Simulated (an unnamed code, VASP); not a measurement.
# Ge21H20 (Ge wire along [100], 21 atoms a period, H-terminated) in two plane-wave programs

Wanted: the spread between two codes on one cell, functional and k mesh. Of the first pair: The structure shown is the start of the unnamed-code relaxation below; VASP solves that cell, so the two are compared at the walk's first step.

Program: the unnamed code. Level of theory: plane waves, with VASP 6.6.1 beside it; PBE. Results are calculated unless marked as measured.

**1. Starting point**

The cell holds 41 atoms: 21 Ge and 20 H. Its edges and angles: a = 17.241 Å, b = 17.241 Å, c = 5.615 Å, α = 90.0°, β = 90.0°, γ = 90.0°. Vacuum lies along a and b. The structure's axis is c.

**2. The unnamed code: relaxation, PBE**

The unnamed code runs on its PAW soft_1 files.

The two programs are compared at the cell with which this relaxation starts, whose forces are those of its first step.

Input file input.yaml:

```yaml
crystal:
  lattice:
    - [17.241, 0.0, 0.0]
    - [0.0, 17.241, 0.0]
    - [0.0, 0.0, 5.6154622555]
  atoms:
    - { symbol: Ge, position: [0.335377406, 0.335377406, 0.994734413] }
    - { symbol: Ge, position: [0.335377406, 0.664641899, 0.005265587] }
    - { symbol: Ge, position: [0.500009653, 0.500009653, 0.0] }
    - { symbol: Ge, position: [0.664641899, 0.335377406, 0.005265587] }
    - { symbol: Ge, position: [0.664641899, 0.664641899, 0.994734413] }
    - { symbol: H, position: [0.189139673, 0.543647224, 0.141007395] }
    - { symbol: H, position: [0.456372081, 0.810879632, 0.141007395] }
    - { symbol: H, position: [0.543647224, 0.189139673, 0.141007395] }
    - { symbol: H, position: [0.810879632, 0.456372081, 0.141007395] }
    - { symbol: H, position: [0.282749584, 0.282749584, 0.146344972] }
    - { symbol: H, position: [0.717269721, 0.717269721, 0.146344972] }
    - { symbol: Ge, position: [0.253765969, 0.588503444, 0.268796541] }
    - { symbol: Ge, position: [0.417351813, 0.417351813, 0.248259029] }
    - { symbol: Ge, position: [0.411515861, 0.746253336, 0.268796541] }
    - { symbol: Ge, position: [0.588503444, 0.253765969, 0.268796541] }
    - { symbol: Ge, position: [0.582667492, 0.582667492, 0.248259029] }
    - { symbol: Ge, position: [0.746253336, 0.411515861, 0.268796541] }
    - { symbol: H, position: [0.213406754, 0.645850425, 0.436216754] }
    - { symbol: H, position: [0.354168881, 0.786612551, 0.436216754] }
    - { symbol: H, position: [0.645850425, 0.213406754, 0.436216754] }
    - { symbol: H, position: [0.786612551, 0.354168881, 0.436216754] }
    - { symbol: Ge, position: [0.334624322, 0.500009653, 0.5] }
    - { symbol: Ge, position: [0.500009653, 0.334624322, 0.5] }
    - { symbol: Ge, position: [0.500009653, 0.665394983, 0.5] }
    - { symbol: Ge, position: [0.665394983, 0.500009653, 0.5] }
    - { symbol: H, position: [0.213406754, 0.354168881, 0.563783246] }
    - { symbol: H, position: [0.354168881, 0.213406754, 0.563783246] }
    - { symbol: H, position: [0.645850425, 0.786612551, 0.563783246] }
    - { symbol: H, position: [0.786612551, 0.645850425, 0.563783246] }
    - { symbol: Ge, position: [0.253765969, 0.411515861, 0.731203459] }
    - { symbol: Ge, position: [0.411515861, 0.253765969, 0.731203459] }
    - { symbol: Ge, position: [0.417351813, 0.582667492, 0.751740971] }
    - { symbol: Ge, position: [0.582667492, 0.417351813, 0.751740971] }
    - { symbol: Ge, position: [0.588503444, 0.746253336, 0.731203459] }
    - { symbol: Ge, position: [0.746253336, 0.588503444, 0.731203459] }
    - { symbol: H, position: [0.282749584, 0.717269721, 0.853655028] }
    - { symbol: H, position: [0.717269721, 0.282749584, 0.853655028] }
    - { symbol: H, position: [0.189139673, 0.456372081, 0.858992605] }
    - { symbol: H, position: [0.456372081, 0.189139673, 0.858992605] }
    - { symbol: H, position: [0.543647224, 0.810879632, 0.858992605] }
    - { symbol: H, position: [0.810879632, 0.543647224, 0.858992605] }
kpoints:
  mp_grid: { grid: [1, 1, 11] }
  band_path: { path: ["Γ", Z], npoints: 90 }
scf:
  occupations: { method: fermi_dirac, width: 0.05 }
hamiltonian:
  xc: pbe
  pseudopotentials: { kind: paw, paw: { folder: soft_1 } }
relax:
  max_steps: 40
  f_tol: 0.02
output:
  stress: true
```

Run with:

```console
dft run input.yaml --threads 4 --pin off --max-ram 16384MiB --backend cpu --events-out ev --progress --plain --runs-dir out
```

Numbers of over 12 decimals in the logs are rounded to 6 here.

Output:

```text
Warning: output.stress: scf.convergence.dr2_threshold = 1e-7 eV (the SCF's general default) is looser than the 4.1e-9 eV advised for a printed stress (1e-10 eV for each atom of the cell: 41). What an SCF threshold leaves in a stress goes as its square root, and in the free energy as the threshold itself, and one threshold admits the most on a small cell: [figures from the program's tests cut] Every solve of this run  [...]
Engine: dft, aarch64-unknown-linux-gnu
Pseudopotentials: kind: paw
Pseudopotential: Ge, paw, valence charge 14, recommended cutoff 420 eV (normal), soft_1/Ge.paw
Pseudopotential: H, paw, valence charge 1, recommended cutoff 420 eV (normal), soft_1/H.paw
Functional definition: PBE
  parameter kappa = 0.804
  parameter beta = 0.066725
  exchange = pbe_x(kappa = kappa, mu = beta*pi^2/3)
  correlation = pbe_c(beta = beta)
Crystal: 41 atoms, lattice volume = 1669.208 Å³
Basis set: ecut = 420 eV, 32707 PW (Γ), exchange–correlation on 240×240×80 points (8 copies of the dense FFT grid, shifted against one another)
Bands: 198, of which v1, the nominal top of the filled ones, is band 157 counted from 1 (156 counted from 0)
Symmetry: 8 space group operations
Space group: P-42m (ITA 111), of the structure as read, at distance tolerance 1.2e-4 Å
k-points: 6 of 11
Non-local potential: Ge, projectors of the file, l = 0: 2, l = 1: 2, l = 2: 3, l = 3: 1
Non-local potential: H, projectors of the file, l = 0: 2, l = 1: 1
PAW form: soft (Blöchl's): semilocal exchange-correlation on the pseudo side does not see the compensation charge
PAW one-centre angular grid: Ge, 590 points (default); XC on 64 Gauss nodes
PAW one-centre angular grid: H, 110 points (default); XC on 64 Gauss nodes
Initial density: superposition of atomic densities (neutral atoms: chi_scale 0, normalization atom)
Initial wavefunctions: pseudopotential atomic-orbital guess
Functional: x = pbe(κ = 0.804, μ = 0.219515), c = pbe(β = 0.066725)
SCF iter   1: F=—  HF=-90512.724955 eV  |F-HF|=—  |Δ(HF+E_count)|=         —  Δρ=3.66e-2  dr2=1.85e1  ethr=3.10e-3  ⟨swp⟩=6.5  Hψ=4761  notcnv=0  defer=49
preconditioner: auto → Resta (q_TF=auto, 2.065 Å⁻¹)  ε∞=1.5  [insulator: Δε(μ)=2.659 eV  Ē_g=22.016 eV  σ=0.050 eV  W_gap=1.00  n_scr=238 (ndim 8)  ℏωp=16.1 eV  f_vac=0.553  D(μ)=0.00/eV (n_scr^D=0)  ε∞_Penn≈1.5  vacuum switching on, ρ_ref=3.5e-2 e/Å³]
SCF iter   2: F=—  HF=-90508.584864 eV  |F-HF|=—  |Δ(HF+E_count)|=    4.14e0  Δρ=1.59e-2  dr2=4.13e0  ethr=3.10e-3  ⟨swp⟩=3.0  Hψ=1670  notcnv=0  defer=199
SCF iter   3: F=—  HF=-90508.496505 eV  |F-HF|=—  |Δ(HF+E_count)|=   8.84e-2  Δρ=5.73e-3  dr2=5.17e0  ethr=1.32e-3  ⟨swp⟩=4.0  Hψ=2098  notcnv=0  defer=208
SCF iter   4: F=—  HF=-90507.598709 eV  |F-HF|=—  |Δ(HF+E_count)|=   8.98e-1  Δρ=1.71e-3  dr2=4.04e-2  ethr=1.32e-3  ⟨swp⟩=3.2  Hψ=1656  notcnv=0  defer=199
SCF iter   5: F=—  HF=-90507.604312 eV  |F-HF|=—  |Δ(HF+E_count)|=   5.60e-3  Δρ=6.53e-4  dr2=3.48e-3  ethr=1.29e-5  ⟨swp⟩=2.0  Hψ=1389  notcnv=0  defer=199
SCF iter   6: F=—  HF=-90507.606331 eV  |F-HF|=—  |Δ(HF+E_count)|=   2.02e-3  Δρ=1.22e-4  dr2=2.29e-4  ethr=1.11e-6  ⟨swp⟩=2.0  Hψ=2096  notcnv=0  defer=199
SCF iter   7: F=—  HF=-90507.606373 eV  |F-HF|=—  |Δ(HF+E_count)|=   4.16e-5  Δρ=3.65e-5  dr2=1.76e-5  ethr=7.30e-8  ⟨swp⟩=2.0  Hψ=1931  notcnv=0  defer=199
SCF iter   8: F=-90507.606390 eV  HF=-90507.606389 eV  |F-HF|=1.33e-6  |Δ(HF+E_count)|=   1.59e-5  Δρ=1.32e-5  dr2=2.31e-6  ethr=3.18e-9  ⟨swp⟩=4.0  Hψ=3357  notcnv=0
SCF 1 converged in 8 iterations: F = -90507.606390 eV  dr2 = 2.31e-6
  greatest PAW one-centre occupation: 0.998 electrons in one spin orbital (limit 2), on the Ge atom at site 11 (counted from 0), in its partial waves of l = 2
relax step   1: F+E_penalty+E_count = -90507.60639022 eV  Δ(F+E_penalty+E_count) = +0.000e0 eV  max|allowed force component| = 2.380e-1 eV/Å  Δτ_max = 0.0000 Å  (8 SCF iters, dr2 threshold 1.00e-5 eV, accepted)
Initial density: handed on by an earlier stage of this run
Initial wavefunctions: those handed on with the density
[...]
k-point 2: bands = [... 153 lower, -2.1474, -1.7546, -1.7546, -1.5803, 1.2898, 1.3438, 1.4108, 1.4108, ... 37 higher]
  k-point 5: bands = [... 153 lower, -2.1589, -1.9980, -1.9667, -1.9667, 1.0430, 1.1446, 1.1993, 1.1993, ... 37 higher]
--- Relaxed structure (4 steps of the walk, 4 accepted, 0 SCFs on fresh bases) ---
  F+E_penalty+E_count = -90507.72964701 eV   max|allowed force component| = 7.659e-3 eV/Å
  atoms:
    - { symbol: Ge, position: [0.333505, 0.333505, 0.996654] }
    - { symbol: Ge, position: [0.333505, 0.666514, 0.00334582] }
    - { symbol: Ge, position: [0.500010, 0.500010, 0] }
    - { symbol: Ge, position: [0.666514, 0.333505, 0.00334582] }
    - { symbol: Ge, position: [0.666514, 0.666514, 0.996654] }
    - { symbol: H, position: [0.185953, 0.546565, 0.134262] }
    - { symbol: H, position: [0.453454, 0.814066, 0.134262] }
    - { symbol: H, position: [0.546565, 0.185953, 0.134262] }
    - { symbol: H, position: [0.814066, 0.453454, 0.134262] }
    - { symbol: H, position: [0.282147, 0.282147, 0.160503] }
    - { symbol: H, position: [0.717872, 0.717872, 0.160503] }
    - { symbol: Ge, position: [0.251063, 0.589760, 0.268959] }
    - { symbol: Ge, position: [0.416624, 0.416624, 0.248576] }
    - { symbol: Ge, position: [0.410260, 0.748957, 0.268959] }
    - { symbol: Ge, position: [0.589760, 0.251063, 0.268959] }
    - { symbol: Ge, position: [0.583396, 0.583396, 0.248576] }
    - { symbol: Ge, position: [0.748957, 0.410260, 0.268959] }
    - { symbol: H, position: [0.211541, 0.645214, 0.449098] }
    - { symbol: H, position: [0.354806, 0.788478, 0.449098] }
    - { symbol: H, position: [0.645214, 0.211541, 0.449098] }
    - { symbol: H, position: [0.788478, 0.354806, 0.449098] }
    - { symbol: Ge, position: [0.332624, 0.500010, 0.500000] }
    - { symbol: Ge, position: [0.500010, 0.332624, 0.500000] }
    - { symbol: Ge, position: [0.500010, 0.667396, 0.500000] }
    - { symbol: Ge, position: [0.667396, 0.500010, 0.500000] }
    - { symbol: H, position: [0.211541, 0.354806, 0.550902] }
    - { symbol: H, position: [0.354806, 0.211541, 0.550902] }
    - { symbol: H, position: [0.645214, 0.788478, 0.550902] }
    - { symbol: H, position: [0.788478, 0.645214, 0.550902] }
    - { symbol: Ge, position: [0.251063, 0.410260, 0.731041] }
    - { symbol: Ge, position: [0.410260, 0.251063, 0.731041] }
    - { symbol: Ge, position: [0.416624, 0.583396, 0.751424] }
    - { symbol: Ge, position: [0.583396, 0.416624, 0.751424] }
    - { symbol: Ge, position: [0.589760, 0.748957, 0.731041] }
    - { symbol: Ge, position: [0.748957, 0.589760, 0.731041] }
    - { symbol: H, position: [0.282147, 0.717872, 0.839497] }
    - { symbol: H, position: [0.717872, 0.282147, 0.839497] }
    - { symbol: H, position: [0.185953, 0.453454, 0.865738] }
    - { symbol: H, position: [0.453454, 0.185953, 0.865738] }
    - { symbol: H, position: [0.546565, 0.814066, 0.865738] }
    - { symbol: H, position: [0.814066, 0.546565, 0.865738] }
```

Elapsed: 22 min, on 4 threads of Arm Neoverse V1, shared host; peak memory 11 GiB.

**3. VASP: single point, PBE, start cell, pair 1**

The same cell, functional, mesh and smearing now go to VASP, with its own data sets.

Lines of VASP's logs that name or quote its potential files are left out.

Input file INCAR:

```
SYSTEM = Ge21H20
PREC = Accurate
ENCUT = 410
EDIFF = 1E-06
NELM = 120
ISMEAR = -1
SIGMA = 0.05
LREAL = Auto
ALGO = Normal
GGA = PE
NBANDS = 192
LORBIT = 11
LWAVE = .FALSE.
LCHARG = .FALSE.
ISIF = 2
LASPH = .TRUE.
GGA_COMPAT = .FALSE.
EFERMI = MIDGAP
KPAR = 4
```

Input file POSCAR:

```
Ge21H20
1.0
   17.2410000000      0.0000000000      0.0000000000
    0.0000000000     17.2410000000      0.0000000000
    0.0000000000      0.0000000000      5.6154622555
Ge H
21 20
Direct
    0.3353774143      0.3353774143      0.9947344931
    0.3353774143      0.6646419001      0.0052656395
    0.5000096282      0.5000096282      0.0000000000
    0.6646419001      0.3353774143      0.0052656395
    0.6646419001      0.6646419001      0.9947344931
    0.2537659649      0.5885034511      0.2687965712
    0.4173518357      0.4173518357      0.2482589921
    0.4115158633      0.7462533496      0.2687965712
    0.5885034511      0.2537659649      0.2687965712
    0.5826674787      0.5826674787      0.2482589921
    0.7462533496      0.4115158633      0.2687965712
    0.3346243257      0.5000096282      0.4999999772
    0.5000096282      0.3346243257      0.4999999772
    0.5000096282      0.6653949887      0.4999999772
    0.6653949887      0.5000096282      0.4999999772
    0.2537659649      0.4115158633      0.7312033833
    0.4115158633      0.2537659649      0.7312033833
    0.4173518357      0.5826674787      0.7517409623
    0.5826674787      0.4173518357      0.7517409623
    0.5885034511      0.7462533496      0.7312033833
    0.7462533496      0.5885034511      0.7312033833
    0.1891396671      0.5436472362      0.1410074476
    0.4563720782      0.8108796474      0.1410074476
    0.5436472362      0.1891396671      0.1410074476
    0.8108796474      0.4563720782      0.1410074476
    0.2827496085      0.2827496085      0.1463450314
    0.7172697059      0.7172697059      0.1463450314
    0.2134067629      0.6458504147      0.4362168043
    0.3541688997      0.7866125515      0.4362168043
    0.6458504147      0.2134067629      0.4362168043
    0.7866125515      0.3541688997      0.4362168043
    0.2134067629      0.3541688997      0.5637833282
    0.3541688997      0.2134067629      0.5637833282
    0.6458504147      0.7866125515      0.5637833282
    0.7866125515      0.6458504147      0.5637833282
    0.2827496085      0.7172697059      0.8536551012
    0.7172697059      0.2827496085      0.8536551012
    0.1891396671      0.4563720782      0.8589926849
    0.4563720782      0.1891396671      0.8589926849
    0.5436472362      0.8108796474      0.8589926849
    0.8108796474      0.5436472362      0.8589926849
```

Input file KPOINTS:

```
Automatic mesh
0
Gamma
1 1 11
0 0 0
```

Potentials, in the order of the species: Ge_d and H (PBE family, release 64).

Run with:

```console
mpirun -np 8 vasp_std
```

Output:

```text
[banner, memory and clock lines left out]
running    8 mpi-ranks, on    1 nodes
[...]
|                                                                             |
|           W    W    AA    RRRRR   N    N  II  N    N   GGGG   !!!           |
|           W    W   A  A   R    R  NN   N  II  NN   N  G    G  !!!           |
|           W    W  A    A  R    R  N N  N  II  N N  N  G       !!!           |
|           W WW W  AAAAAA  RRRRR   N  N N  II  N  N N  G  GGG   !            |
|           WW  WW  A    A  R   R   N   NN  II  N   NN  G    G                |
|           W    W  A    A  R    R  N    N  II  N    N   GGGG   !!!           |
|                                                                             |
|     For optimal performance we recommend to set                             |
|       NCORE = 2 up to number-of-cores-per-socket                            |
|     NCORE specifies how many cores store one orbital (NPAR=cpu/NCORE).      |
|     This setting can greatly improve the performance of VASP for DFT.       |
|     The default, NCORE=1 might be grossly inefficient on modern             |
|     multi-core architectures or massively parallel machines. Do your        |
|     Unfortunately you need to use the default for GW and RPA                |
|     calculations (for HF NCORE is supported but not extensively tested      |
|     yet).                                                                   |
|                                                                             |

 LDA part: xc-table for (Slater+PW92), standard interpolation
 POSCAR, INCAR and KPOINTS ok, starting setup
[...]
entering main loop
       N       E                     dE             d eps       ncg     rms          rms(c)
DAV:   1     0.336959970427E+04    0.33696E+04   -0.13477E+05  2744   0.233E+03
DAV:   2     0.468048515039E+03   -0.29016E+04   -0.28049E+04  2936   0.579E+02
DAV:   3    -0.112174793234E+03   -0.58022E+03   -0.56648E+03  3168   0.216E+02
DAV:   4    -0.161811070983E+03   -0.49636E+02   -0.49315E+02  2656   0.720E+01
[...]
DAV:  23    -0.157986726031E+03   -0.25544E-05   -0.28004E-07  1640   0.108E-02    0.661E-04
DAV:  24    -0.157986727174E+03   -0.11433E-05   -0.20149E-07  1552   0.110E-02    0.314E-04
DAV:  25    -0.157986727317E+03   -0.14247E-06   -0.23118E-07  1640   0.499E-03
   1 F= -.15798673E+03 E0= -.15798673E+03  d E =-.727786E-11
```

Parts of OUTCAR (step 3):

```text
  Total        2.7679109      2.7679109      9.6818113      0.0000000     -0.0000000      0.0000000
  in kB        2.6567596      2.6567596      9.2930181      0.0000000     -0.0000000      0.0000000
  external PRESSURE =       4.8688458 kB  Pullay stress =       0.0000000 kB

 POSITION                                       TOTAL-FORCE (eV/Angst)
 -----------------------------------------------------------------------------------
      5.78224      5.78224      5.58589         0.020569      0.020569      0.077719
      5.78224     11.45909      0.02957         0.020569     -0.020569     -0.077719
      8.62067      8.62067      0.00000         0.000000     -0.000000     -0.000000
     11.45909      5.78224      0.02957        -0.020569      0.020569     -0.077719
     11.45909     11.45909      5.58589        -0.020569     -0.020569      0.077719
      4.37518     10.14639      1.50942         0.006453     -0.081247     -0.047557
      7.19556      7.19556      1.39409         0.005545      0.005545      0.004477
      7.09494     12.86615      1.50942         0.081247     -0.006453     -0.047557
     10.14639      4.37518      1.50942        -0.081247      0.006453     -0.047557
     10.04577     10.04577      1.39409        -0.005545     -0.005545      0.004477
     12.86615      7.09494      1.50942        -0.006453      0.081247     -0.047557
      5.76926      8.62067      2.80773        -0.017417     -0.000000     -0.000000
      8.62067      5.76926      2.80773         0.000000     -0.017417     -0.000000
      8.62067     11.47208      2.80773         0.000000      0.017417     -0.000000
[...]
-----------------------------------------------------------------------------------
    total drift:                                0.001047      0.001047      0.004700

  FREE ENERGIE OF THE ION-ELECTRON SYSTEM (eV)
  ---------------------------------------------------
  free  energy   TOTEN  =      -157.9867273168 eV

  energy  without entropy=     -157.9867273168  energy(sigma->0) =     -157.98672732

[... 3 further parts left out ...]
[key lines of the parts left out:]
E-fermi :  -1.2209
```

**4. Comparison**

Known differences besides the potentials themselves: the cutoff is 420 eV in the unnamed code and 410 eV in VASP (PREC = Accurate, projectors in real space). Total energies have different zeros and are not compared.

Forces on 10 of the 41 atoms, those with the largest forces and the largest differences (eV/Å; atoms numbered as in POSCAR):

| atom | unnamed code x, y, z | VASP x, y, z |
| --- | --- | --- |
| Ge6 | 0.030, -0.086, -0.050 | 0.006, -0.081, -0.048 |
| Ge8 | 0.086, -0.030, -0.050 | 0.081, -0.006, -0.048 |
| Ge11 | -0.030, 0.086, -0.050 | -0.006, 0.081, -0.048 |
| H28 | -0.097, 0.143, 0.238 | -0.086, 0.129, 0.224 |
| H29 | -0.143, 0.097, 0.238 | -0.129, 0.086, 0.224 |
| H30 | 0.143, -0.097, 0.238 | 0.129, -0.086, 0.224 |
| H31 | 0.097, -0.143, 0.238 | 0.086, -0.129, 0.224 |
| H32 | -0.097, -0.143, -0.238 | -0.086, -0.129, -0.224 |
| H34 | 0.143, 0.097, -0.238 | 0.129, 0.086, -0.224 |
| H35 | 0.097, 0.143, -0.238 | 0.086, 0.129, -0.224 |

The forces differ by 12 meV/Å r.m.s., which is 12.7 % of the r.m.s. force of 0.091 eV/Å (both taken over all components).

**5. The unnamed code: relaxation, PBE**

This run makes the geometry at which the two programs are then compared.

The structure compared here is the end of the unnamed-code relaxation.

This is the run of step 2 again, met here at its other cell.

(Continued in part 2 of 2.)

[Lines on the potential files, build, host, timing and source positions are cut from VASP's logs without a mark.]

[Logs are printed without paths, hosts, clocks, repeated set-up lines and the standing remarks that a program may print on its own settings, such as how far it seeks lower states.]

[Hosts, paths, dates, database ids (printed as entryN), source tags and the programs' standing remarks are cut or masked in the printed files.]

[VASP runs that did not converge can be left out without a line of their own.]
